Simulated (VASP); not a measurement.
All values below come from r2SCAN meta-GGA, VASP's PBE PAW potentials (set 64) (plane waves; VASP).

Input for VASP

POSCAR:
```
BN
1.0
  1.2769627832   0.7372544227   2.0862084829
 -1.2769627832   0.7372544227   2.0862084829
  0.0000000000  -1.4745098800   2.0862084833
B N
1 1
Cartesian
 -0.0000000000  -0.0000009059   5.4762792164
 -0.0000000000  -0.0000001287   0.7823462327
```

### INCAR
```
# general
SYSTEM   =  BN
PREC     =  Accurate
ENCUT    =  520   # plane-wave cut-off (eV)
LREAL    =  F   # projection in real space or not
LASPH    =  T

# electronic loop
EDIFF    =  1E-6   # SCF stop (eV)
NELM     =  100
ALGO     =  Normal
LMIXTAU  =  T

# smearing
ISMEAR   =  0
SIGMA    =  0.05   # width (eV)

# functional
METAGGA  =  R2SCAN

# ions
IBRION   =  2
NSW      =  60   # most ionic steps
ISIF     =  3   # ions, shape and volume
EDIFFG   =  -0.01   # ionic stop

# output
LWAVE    =  F
LCHARG   =  F
```

KPOINTS:
```
Automatic mesh
0
Gamma
11 11 11
0 0 0
```

POTCAR, in this order: B N (PBE.64 set). Program: vasp_std.

Output

File OSZICAR:
```
       N       E                     dE             d eps       ncg     rms          rms(c)
DAV:   1    -0.189913070099E+00   -0.18991E+00   -0.49160E+03  2488   0.982E+02
DAV:   2    -0.222777763949E+02   -0.22088E+02   -0.21375E+02  3304   0.163E+02
DAV:   3    -0.224179377462E+02   -0.14016E+00   -0.14016E+00  2704   0.154E+01
DAV:   4    -0.224180625816E+02   -0.12484E-03   -0.12484E-03  3208   0.397E-01
DAV:   5    -0.224180626228E+02   -0.41222E-07   -0.41222E-07  2584   0.550E-03    0.663E+00
DAV:   6    -0.189070041787E+02    0.35111E+01   -0.17744E+00  3328   0.110E+01    0.402E+00
DAV:   7    -0.194671778909E+02   -0.56017E+00   -0.12457E+00  2616   0.890E+00    0.165E+00
DAV:   8    -0.181140878973E+02    0.13531E+01   -0.10008E+00  2392   0.830E+00    0.177E+00
DAV:   9    -0.191688964083E+02   -0.10548E+01   -0.22712E-01  2448   0.497E+00    0.434E-01
DAV:  10    -0.191727396223E+02   -0.38432E-02   -0.55223E-02  3104   0.204E+00    0.144E-01
DAV:  11    -0.191688907109E+02    0.38489E-02   -0.41489E-03  2344   0.921E-01    0.694E-02
DAV:  12    -0.191718467336E+02   -0.29560E-02   -0.16168E-03  2336   0.519E-01    0.235E-02
DAV:  13    -0.191717071946E+02    0.13954E-03   -0.81529E-05  2592   0.906E-02    0.892E-03
DAV:  14    -0.191717301112E+02   -0.22917E-04   -0.57237E-06  2480   0.313E-02    0.611E-03
DAV:  15    -0.191717407386E+02   -0.10627E-04   -0.24568E-06  2400   0.202E-02    0.169E-03
DAV:  16    -0.191717410535E+02   -0.31486E-06   -0.34735E-07  1168   0.662E-03
   1 F= -.19171741E+02 E0= -.19171741E+02  d E =-.191717E+02
       N       E                     dE             d eps       ncg     rms          rms(c)
DAV:   1    -0.191717779279E+02   -0.37189E-04   -0.19828E-03  2944   0.452E-01    0.440E-02
DAV:   2    -0.191717412972E+02    0.36631E-04   -0.17326E-04  2928   0.111E-01    0.167E-02
DAV:   3    -0.191717401155E+02    0.11817E-05   -0.10983E-05  2760   0.390E-02    0.673E-03
DAV:   4    -0.191717382857E+02    0.18298E-05   -0.60480E-06  2568   0.233E-02    0.243E-03
DAV:   5    -0.191717405781E+02   -0.22924E-05   -0.30063E-06  2336   0.169E-02    0.892E-04
DAV:   6    -0.191717406951E+02   -0.11705E-06   -0.15816E-07  1168   0.507E-03
   2 F= -.19171741E+02 E0= -.19171741E+02  d E =0.358353E-06
       N       E                     dE             d eps       ncg     rms          rms(c)
DAV:   1    -0.191717592936E+02   -0.18715E-04   -0.47896E-04  2944   0.222E-01    0.215E-02
DAV:   2    -0.191717510703E+02    0.82233E-05   -0.42083E-05  2928   0.546E-02    0.822E-03
DAV:   3    -0.191717509742E+02    0.96073E-07   -0.27756E-06  2448   0.196E-02
   3 F= -.19171751E+02 E0= -.19171751E+02  d E =-.992073E-05
```

**OUTCAR**
```
------------------------ aborting loop because EDIFF is reached ----------------------------------------
  FORCE on cell =-STRESS in cart. coord.  units (eV):
  Direction    XX          YY          ZZ          XY          YZ          ZX
  --------------------------------------------------------------------------------------
  Total       -0.0018578     -0.0018578     -0.0011800      0.0000000      0.0000000      0.0000000
  in kB       -0.2524044     -0.2524044     -0.1603108      0.0000000      0.0000000      0.0000000
  external PRESSURE =      -0.2217065 kB  Pullay stress =       0.0000000 kB
  volume of cell :       11.79
      direct lattice vectors                 reciprocal lattice vectors
     1.277429304  0.737523768  2.086180856     0.391411093  0.225981312  0.159781646
    -1.277429304  0.737523768  2.086180856    -0.391411093  0.225981312  0.159781646
     0.000000000 -1.475048571  2.086180857     0.000000000 -0.451962624  0.159781534
  FREE ENERGIE OF THE ION-ELECTRON SYSTEM (eV)
  ---------------------------------------------------
  free  energy   TOTEN  =       -19.1717509742 eV

  energy  without entropy=      -19.1717509742  energy(sigma->0) =      -19.17175097

 reached required accuracy - stopping structural energy minimisation
```
(Selected blocks of OUTCAR.)

**CONTCAR**
```
BN
   1.00000000000000
     1.2774293036548077    0.7375237682457936    2.0861808562869055
    -1.2774293036548077    0.7375237682457936    2.0861808562869055
     0.0000000000000000   -1.4750485714562767    2.0861808566822044
  B               N
     1     1
Direct
     0.8750023379220364    0.8750023379220364    0.8750023383220389
     0.1249976620779637    0.1249976620779637    0.1249976616779611
```

OUTCAR:
```
 val. band max:        7.2612811083   @ k =   0.0000   0.0000   0.0000

 cond. band min:      12.3469519001   @ k =   0.4545   0.4545  -0.0000


 Fermi energy:         7.4755631797

 k-point     1 :       0.0000    0.0000    0.0000
  band No.  band energies     occupation
      1     -14.0478      2.00000
      2       7.2611      2.00000
      3       7.2613      2.00000
      4       7.2613      2.00000
      5      16.7933      0.00000
      6      16.7951      0.00000
      7      16.7951      0.00000
      8      18.3487      0.00000

 k-point     2 :       0.0909    0.0000   -0.0000
  band No.  band energies     occupation
      1     -13.8393      2.00000
      2       6.1434      2.00000
      3       7.0415      2.00000
      4       7.0416      2.00000
      5      17.0481      0.00000
      6      17.1327      0.00000
      7      17.1343      0.00000
      8      19.0472      0.00000

 k-point     3 :       0.1818    0.0000   -0.0000
  band No.  band energies     occupation
      1     -13.2244      2.00000
      2       3.6541      2.00000
      3       6.5233      2.00000
      4       6.5234      2.00000
      5      17.3837      0.00000
      6      17.8821      0.00000
      7      17.8834      0.00000
      8      20.6471      0.00000

 k-point     4 :       0.2727    0.0000   -0.0000
  band No.  band energies     occupation
      1     -12.2430      2.00000
      2       0.8347      2.00000
      3       5.9564      2.00000
      4       5.9565      2.00000
      5      17.6842      0.00000
      6      18.5079      0.00000
      7      18.5091      0.00000
      8      22.1565      0.00000

 k-point     5 :       0.3636    0.0000   -0.0000
  band No.  band energies     occupation
      1     -11.0138      2.00000
      2      -1.7602      2.00000
      3       5.5119      2.00000
      4       5.5119      2.00000
      5      17.9216      0.00000
      6      18.7387      0.00000
      7      18.7399      0.00000
...
```

The structure was generated: BN was put into the alpha-GeTe type (R3m), which need not be its known phase. This run relaxes it. It ends in space group F-43m, as zinc-blende (cubic) BN. The band edges are the extremes on the 11 × 11 × 11 mesh, which misses X, where cubic BN has its conduction band minimum, so the gap between them is too wide. Symmetry was kept, so distortions that lower it aren't found. The start is the result of an earlier pass.
